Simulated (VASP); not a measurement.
OSZICAR of a VASP run on Pd (fcc):

### OSZICAR
```
       N       E                     dE             d eps       ncg     rms          rms(c)
DAV:   1     0.309520006468E+02    0.30952E+02   -0.45404E+03 15856   0.832E+02
DAV:   2    -0.515889791024E+01   -0.36111E+02   -0.35057E+02 16467   0.172E+02
DAV:   3    -0.545510772197E+01   -0.29621E+00   -0.29463E+00 17899   0.179E+01
DAV:   4    -0.545656195971E+01   -0.14542E-02   -0.14541E-02 17921   0.118E+00
DAV:   5    -0.545657815479E+01   -0.16195E-04   -0.16196E-04 18206   0.105E-01    0.862E+00
DAV:   6    -0.519002833936E+01    0.26655E+00   -0.11426E+00 15943   0.102E+01    0.426E+00
DAV:   7    -0.517565801577E+01    0.14370E-01   -0.14388E-02 17602   0.105E+00    0.214E+00
DAV:   8    -0.517130811382E+01    0.43499E-02   -0.12422E-03 17053   0.312E-01    0.750E-02
DAV:   9    -0.517130666204E+01    0.14518E-05   -0.78184E-06 19224   0.313E-02    0.126E-02
DAV:  10    -0.517131107782E+01   -0.44158E-05   -0.16329E-06 17589   0.124E-02    0.382E-03
DAV:  11    -0.517131078752E+01    0.29029E-06   -0.22998E-08  8158   0.138E-03
   1 F= -.51713108E+01 E0= -.51713820E+01  d E =0.213723E-03
```

Q: Which electronic solver shows in the log?

A: It is blocked Davidson (ALGO = Normal, or the opening steps of other solvers). The INCAR had ALGO = Normal.

Q: Can the final energy be trusted as converged?

A: The run converged. It stopped with EDIFF = 1E-6, NELM = 100 (PBE GGA, plane waves, VASP's PBE PAW potentials (set 64)).

The compound is Pd in the fcc structure. The cell was not relaxed at this level: it is compressed and slightly strained from cubic to face-centred orthorhombic, with its one atom on the lattice site. The run is one of a series of settings (KPOINTS 12×12×12 Monkhorst-Pack mesh against the base run), some of them coarse on purpose.
